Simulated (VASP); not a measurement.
# CdCO3 (P1) in VASP: single point with r2SCAN

Aim: the single point of CdCO3 with r2SCAN.

All numbers are computed with VASP 6.6.1; they aren't measurements. Logs are shortened: lines on timing, memory, paths and dates and some standing lists are left out, and cuts for length are marked.

## Step 1: The cell of the first run

The typed cell holds 10 atoms: a = 5.052 Å, b = 5.102 Å, c = 6.021 Å, α = 67.37°, β = 114.59°, γ = 120.31°.

## Step 2: Single point, r2SCAN

File POSCAR:

```
CdCO3
1.0
    5.0523782800     -0.0277234300      0.0168352000
   -2.5501980000      4.4176722400     -0.1101648100
   -2.5160703800      1.3553328200      5.2994895100
Cd C O
2 2 6
Direct
    0.0026690000      0.9937020000      0.0084830000
    0.5070140000      0.5127010000      0.5025070000
    0.2478840000      0.7506610000      0.7461550000
    0.7451480000      0.2491750000      0.2439350000
    0.5121980000      0.7342930000      0.7481140000
    0.2710300000      0.0371390000      0.7554680000
    0.9609200000      0.4691290000      0.7417500000
    0.4818620000      0.2341670000      0.2587450000
    0.7464370000      0.9955490000      0.2395250000
    0.0320110000      0.5290340000      0.2528700000
```

File INCAR.step1:

```
SYSTEM = CdCO3
PREC = Accurate
ENCUT = 660
ISMEAR = -1
SIGMA = 0.0941
LREAL = .False.
LASPH = .True.
NELM = 120
NBANDS = 53
GGA = PE
ALGO = Normal
EDIFF = 1E-5
LWAVE = .True.
LCHARG = .False.
GGA_COMPAT = .False.
```

File INCAR.step2:

```
SYSTEM = CdCO3
PREC = Accurate
ENCUT = 660
EDIFF = 1E-6
ISMEAR = -1
SIGMA = 0.0941
LREAL = .False.
LASPH = .True.
NELM = 120
ALGO = Normal
ISIF = 2
LWAVE = .False.
LCHARG = .False.
METAGGA = R2SCAN
LMIXTAU = .True.
NBANDS = 53
ISTART = 1
GGA_COMPAT = .False.
```

File KPOINTS:

```
Automatic mesh
0
Gamma
  4 4 4
  0 0.5 0
```

Potentials or basis: VASP PAW PBE potentials, release 64 (Cd_sv_GW, C, O).

The run is started by

```sh
$ cat potpaw_PBE.64/Cd_sv_GW/POTCAR potpaw_PBE.64/C/POTCAR potpaw_PBE.64/O/POTCAR > POTCAR
$ cp INCAR.step1 INCAR
$ mpirun -np 1 vasp_std > vasp.out
$ cp INCAR.step2 INCAR
$ mpirun -np 1 vasp_std > vasp.out
```

OUTCAR:

```text
SYSTEM = CdCO3
   PREC = Accurate
   ENCUT = 660
   EDIFF = 1E-6
   ISMEAR = -1
   LREAL = .False.
   LASPH = .True.
   NELM = 120
   ISIF = 2
   METAGGA = R2SCAN
   ISTART = 1

 ion  position               nearest neighbor table
   1  0.003  0.994  0.008-   8 2.24   9 2.27  10 2.30   6 2.32
   2  0.507  0.513  0.503-   5 2.17   7 2.21  10 2.26
   3  0.248  0.751  0.746-   5 1.37   6 1.43   7 1.44
   4  0.745  0.249  0.244-   9 1.31   8 1.33  10 1.43
   5  0.512  0.734  0.748-   3 1.37   2 2.17
   6  0.271  0.037  0.755-   3 1.43   1 2.32
   7  0.961  0.469  0.742-   3 1.44   2 2.21
   8  0.482  0.234  0.259-   4 1.33   1 2.24
   9  0.746  0.996  0.240-   4 1.31   1 2.27
  10  0.032  0.529  0.253-   4 1.43   2 2.26   1 2.30

  LATTYP: Found a triclinic cell.
 ALAT       =     6.0209738645
 B/A-ratio  =     1.2877034259
 C/A-ratio  =     0.8391470389
 COS(alpha) =     0.0036200961
 COS(beta)  =     0.4161780439
 COS(gamma) =     0.7585732554

  Lattice vectors:

 A1 = (  -2.5160703800,   1.3553328200,   5.2994895100)
 A2 = (  -0.0138901000,   5.7452816300,   5.2061599000)
 A3 = (  -5.0523782800,   0.0277234300,  -0.0168352000)

Analysis of symmetry for initial positions (statically):
=====================================================================
 Subroutine PRICEL returns:
 Original cell was already a primitive cell.

 Routine SETGRP: Setting up the symmetry group for a
 triclinic supercell.

 Subroutine GETGRP returns: Found  1 space group operations
 (whereof  1 operations were pure point group operations)
 out of a pool of  2 trial point group operations.

The static configuration has the point symmetry C_1 .

Analysis of symmetry for dynamics (positions and initial velocities):
=====================================================================
 Subroutine PRICEL returns:
 Original cell was already a primitive cell.

 Routine SETGRP: Setting up the symmetry group for a
 triclinic supercell.

 Subroutine GETGRP returns: Found  1 space group operations
 (whereof  1 operations were pure point group operations)
 out of a pool of  2 trial point group operations.

The dynamic configuration has the point symmetry C_1 .

 Subroutine INISYM returns: Found  1 space group operations
 (whereof  1 operations are pure point group operations),
 and found     1 'primitive' translations

[... 109 lines left out ...]
   NELM   =    120;   NELMIN=  2; NELMDL=  0     # of ELM steps
   EDIFF  = 0.1E-05   stopping-criterion for ELM
   LREAL  =      F    real-space projection
[... 7 lines left out ...]
   TEBEG  =    0.0;   TEEND  =   0.0 temperature during run
   PSTRESS=    0.0 pullay stress
   NELECT =      84.0000    total number of electrons
   NUPDOWN=      -1.0000    fix difference up-down
   EMIN   =  10.00;   EMAX   =-10.00  energy-range for DOS
   EFERMI =   0.00;   METHOD = LEGACY
   ISMEAR =    -1;   SIGMA  =   0.09  broadening in eV -4-tet -1-fermi 0-gaus
   EFERMI_NEDOS =   21; number of points for ismear=-14 and -15
   IALGO  =     38    algorithm
   IMIX   =      4    mixing-type and parameters
     AMIX     =   0.40;   BMIX     =  1.00
     AMIX_MAG =   1.60;   BMIX_MAG =  1.00
  volume/ion in A,a.u.               =      11.88        80.16
  Fermi-wavevector in a.u.,A,eV,Ry     =   1.458529  2.756220 28.943756  2.127306
  Thomas-Fermi vector in A             =   2.575203
   LORBIT       =      0    0 simple, 1 ext, 2 COOP (PROOUT), +10 PAW based schemes
   METAGGA = R2SCAN    functional components
   LHFCALC =     F    Hartree Fock is set to
   AEXX    =    0.0000 exact exchange contribution
   IVDW    =     0    specifies the selected vdW correction
   LEPSILON=     F    determine dielectric tensor
   LRPA    =     F    only Hartree local field effects (RPA)
 non-spin polarized calculation
  energy-cutoff  :      660.00
  volume of cell :      118.78
 maximum number of plane-waves:      4596
   NGX = 21   NGY = 21   NGZ = 25

 number of electron      83.9999997 magnetization

 Free energy of the ion-electron system (eV)
  ---------------------------------------------------
  ext. energy  EPLUGINS =         0.00000000
  ---------------------------------------------------
  free energy    TOTEN  =      -109.19370849 eV

  energy without entropy =     -109.19370849  energy(sigma->0) =     -109.19370849

 E-fermi :   3.5371     XC(G=0): -11.0693

 val. band max:        1.7073576267   @ k =   0.5000   0.1250   0.5000
 cond. band min:       5.2574836849   @ k =   0.0000   0.1250   0.0000
 fundamental gap:      3.5501260582
 Fermi energy:         3.5370851799

 k-point     1 :       0.0000    0.1250    0.0000
  band No.  band energies     occupation
      1    -101.0257      2.00000
      2    -100.9053      2.00000
      3     -61.2340      2.00000
      4     -61.2168      2.00000
      5     -61.2042      2.00000
      6     -61.1332      2.00000
[... 1333 lines left out ...]
     52      13.6346      0.00000
     53      13.8008      0.00000

 [... further k-points ...]

------------------------ aborting loop because EDIFF is reached ----------------------------------------

  FORCE on cell =-STRESS in cart. coord.  units (eV):
  Direction    XX          YY          ZZ          XY          YZ          ZX
  --------------------------------------------------------------------------------------
  -------------------------------------------------------------------------------------
  Total      -14.9182217    -20.3450744      1.2666602     -1.9091134      1.4949280     -0.1561345
  in kB     -201.2189281   -274.4170277     17.0848793    -25.7503714     20.1637849     -2.1059628
  external PRESSURE =    -152.8503588 kB  Pullay stress =       0.0000000 kB

 VOLUME and BASIS-vectors are now :
 -----------------------------------------------------------------------------
  energy-cutoff  :      660.00
  volume of cell :      118.78
      direct lattice vectors                 reciprocal lattice vectors
     5.052378280 -0.027723430  0.016835200     0.198348859  0.116109093  0.064476630
    -2.550198000  4.417672240 -0.110164810     0.001428955  0.225765515 -0.057060602
    -2.516070380  1.355332820  5.299489510    -0.000600402  0.004324321  0.187306428

 POSITION                                       TOTAL-FORCE (eV/Angst)
 -----------------------------------------------------------------------------------
     -2.54200      4.40127     -0.06447         0.004829     -0.072332     -0.370411
     -0.01021      2.93195      2.61508         0.165141     -0.536237     -0.668091
     -2.53931      4.32059      3.87572        -0.180418     -0.229041      0.237843
      2.51557      1.41073      1.27783         0.560842      1.359036      0.792849
     -1.16708      4.24361      3.89235        -4.725762      0.992252      0.487231
     -0.62618      1.18046      4.00407         2.033670     -5.417529     -0.095335
      1.79226      3.05114      3.89539         2.684219      4.983702      0.233621
      1.18636      1.37180      1.35353         2.789477      0.933119     -0.249207
      0.62977      4.70195      1.17225        -0.747632      1.844105      0.027786
     -1.82365      2.67893      1.28234        -2.584366     -3.857075     -0.396285
 -----------------------------------------------------------------------------------
    total drift:                                0.000735      0.000066     -0.000182

  FREE ENERGIE OF THE ION-ELECTRON SYSTEM (eV)
  ---------------------------------------------------
  free  energy   TOTEN  =      -109.1937084908 eV

  energy  without entropy=     -109.1937084868  energy(sigma->0) =     -109.19370849
```

OUTCAR.step1:

```text
SYSTEM = CdCO3
   PREC = Accurate
   ENCUT = 660
   ISMEAR = -1
   LREAL = .False.
   LASPH = .True.
[... 1600 lines left out ...]
      1.18636      1.37180      1.35353         2.484185      0.909545     -0.209776
      0.62977      4.70195      1.17225        -0.605949      1.561409      0.030346
     -1.82365      2.67893      1.28234        -2.436362     -3.616767     -0.382016
 -----------------------------------------------------------------------------------
    total drift:                                0.000097     -0.000077     -0.001531

  FREE ENERGIE OF THE ION-ELECTRON SYSTEM (eV)
  ---------------------------------------------------
  free  energy   TOTEN  =       -61.8016346159 eV

  energy  without entropy=      -61.8016345427  energy(sigma->0) =      -61.80163458
```

OSZICAR.step1:

```text
N       E                     dE             d eps       ncg     rms          rms(c)
DAV:   1     0.186053174583E+04    0.18605E+04   -0.50380E+04  3632   0.228E+03
DAV:   2     0.195115356406E+03   -0.16654E+04   -0.15513E+04  3392   0.768E+02
DAV:   3    -0.510881183405E+02   -0.24620E+03   -0.23813E+03  5368   0.336E+02
DAV:   4    -0.675274483849E+02   -0.16439E+02   -0.16257E+02  5320   0.112E+02
DAV:   5    -0.680766619409E+02   -0.54921E+00   -0.54763E+00  5112   0.203E+01    0.239E+01
DAV:   6    -0.619381641191E+02    0.61385E+01   -0.21675E+01  5827   0.568E+01    0.184E+01
DAV:   7    -0.618437319661E+02    0.94432E-01   -0.25204E+00  5024   0.103E+01    0.120E+01
DAV:   8    -0.618328656820E+02    0.10866E-01   -0.70505E-01  5073   0.765E+00    0.163E+00
DAV:   9    -0.618025352380E+02    0.30330E-01   -0.13176E-01  5744   0.443E+00    0.356E-01
DAV:  10    -0.618015418806E+02    0.99336E-03   -0.14242E-02  5462   0.998E-01    0.178E-01
DAV:  11    -0.618015872007E+02   -0.45320E-04   -0.16473E-03  5592   0.399E-01    0.689E-02
DAV:  12    -0.618016249513E+02   -0.37751E-04   -0.23680E-04  5264   0.207E-01    0.346E-02
DAV:  13    -0.618016346159E+02   -0.96646E-05   -0.16745E-05  2832   0.663E-02
   1 F= -.61801635E+02 E0= -.61801635E+02  d E =-.732193E-07
```

It took 13 min on 1 thread of Intel Xeon 6975P-C (Granite Rapids), shared host; peak memory 0.5 GiB.

What came out:

```yaml
Free_energy: -109.1937 eV
Pressure: -15.3 GPa
Largest_force: 5.787 eV/Å
Band_gap_on_the_k_mesh: 3.55 eV (least direct gap 4.00 eV)
```

Forces on the atoms (eV/Å):
```
Cd   0.005 -0.072 -0.370
Cd   0.165 -0.536 -0.668
C   -0.180 -0.229  0.238
C    0.561  1.359  0.793
O   -4.726  0.992  0.487
O    2.034 -5.418 -0.095
O    2.684  4.984  0.234
O    2.789  0.933 -0.249
O   -0.748  1.844  0.028
O   -2.584 -3.857 -0.396
```

Stress tensor (GPa, compression positive):
```
-20.12  -2.58  -0.21
 -2.58 -27.44   2.02
 -0.21   2.02   1.71
```

Levels at points of the mesh, in eV from the valence-band top:
```
           k point  band 40  band 41  band 42  band 43  band 44  band 45
(0.00, 0.12, 0.00)    -0.82    -0.74    -0.45     3.55     4.31     4.93
```

Caveat: the cell stands under tension; the PAW data sets were made with another functional, which shifts forces and pressure a little; a shifted mesh leaves out Γ, where band edges can lie. A k mesh can miss the band edges.
